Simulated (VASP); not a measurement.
A run of VASP 6.6.1 is set up as follows.

INCAR

```
SYSTEM = AlIn3N4
PREC = Accurate
ENCUT = 520
EDIFF = 1E-6
ISMEAR = 0
SIGMA = 0.02
LREAL = .False.
LASPH = .True.
NELM = 80
ALGO = Normal
ISIF = 2
LWAVE = .False.
LCHARG = .False.
GGA = PS
KPAR = 2
```

KPOINTS

```
Automatic mesh
0
Gamma
  3 2 3
  0 0 0
```

POSCAR

```
AlIn3N4                                 
1.0
   -3.4352505435      0.0000000000      0.0000000000
    0.0000000000      5.9207929489      0.0162497655
    1.7176252717     -2.9755550821     -5.5542705890
  In              Al              N             
     3     1     4
Direct
     0.7558813708879339    0.4241324944862854    0.5117627617758628
     0.2425722607748865    0.9075525688408149    0.4851445415497675
     0.0002021989923401    0.3288100339155147    0.0004043779846717
     0.4986645385795159    0.8364294976606627    0.9973290571590230
     0.5607346147470821    0.2013178345655410    0.1214692294941639
     0.0458201431483606    0.7389270681277205    0.0916403062967228
     0.8095633466474923    0.1379939729407897    0.6191266932949842
     0.3265615162223968    0.6648365194626648    0.6531230324447935
```

File KPOINTS_OPT:

```
path GXLTWRX1ZGYSW,L1Y,Y1Z
20
line-mode
reciprocal
 0.0000000000  0.0000000000  0.0000000000  G
 0.5486100861  0.0000000000 -0.2743050430  X

 0.5486100861  0.0000000000 -0.2743050430  X
 0.5486100861  0.3541697423 -0.4513899142  L

 0.5486100861  0.3541697423 -0.4513899142  L
 0.5000000000  0.5000000000 -0.5000000000  T

 0.5000000000  0.5000000000 -0.5000000000  T
 0.5000000000  0.5000000000 -0.2500000000  W

 0.5000000000  0.5000000000 -0.2500000000  W
 0.5000000000  0.0000000000  0.0000000000  R

 0.5000000000  0.0000000000  0.0000000000  R
 0.4513899139  0.0000000000  0.2743050430  X1

 0.4513899139  0.0000000000  0.2743050430  X1
 0.0000000000  0.0000000000  0.5000000000  Z

 0.0000000000  0.0000000000  0.5000000000  Z
 0.0000000000  0.0000000000  0.0000000000  G

 0.0000000000  0.0000000000  0.0000000000  G
 0.0000000000  0.6458302577 -0.3229151289  Y

 0.0000000000  0.6458302577 -0.3229151289  Y
 0.0000000000  0.5000000000  0.0000000000  S

 0.0000000000  0.5000000000  0.0000000000  S
 0.5000000000  0.5000000000 -0.2500000000  W

 0.4513899139  0.6458302577 -0.5486100858  L1
 0.0000000000  0.6458302577 -0.3229151289  Y

 0.0000000000  0.3541697423  0.3229151289  Y1
 0.0000000000  0.0000000000  0.5000000000  Z
```

Potentials or basis: VASP PAW PBE potentials, release 64 (In_d, Al, N).

Launch:

```bash
$ cat potpaw_PBE.64/In_d/POTCAR potpaw_PBE.64/Al/POTCAR potpaw_PBE.64/N/POTCAR > POTCAR
$ mpirun -np 2 vasp_std > vasp.out
```

Question: What does it give for the band gap on the k mesh?

Answer: 0.37 eV, direct.

Question: Predict the pressure.

Answer: 0.1 GPa.

Forces in eV/Å, atoms in the order of the input:
```
In   0.000  0.001  0.001
In   0.000 -0.001  0.001
In   0.000  0.001  0.000
Al   0.000 -0.001  0.001
N    0.000  0.000 -0.001
N    0.000 -0.001  0.000
N    0.000 -0.001  0.001
N    0.000  0.001 -0.002
```

Caveat: the k mesh is coarse (spacing up to 0.64 Å⁻¹), so the values aren't converged; the PAW data sets were made with another functional, which shifts forces and pressure a little; spin-orbit coupling is left out, which moves the levels of the heavy elements. As with any semilocal functional, this PBEsol gap is likely too small.

Run time: the PBEsol band structure behind this (8 atoms in its input) took 3.5 min of wall time on 2 MPI ranks of Intel Xeon 6975P-C (Granite Rapids). The host was shared with other jobs, which can slow a run.
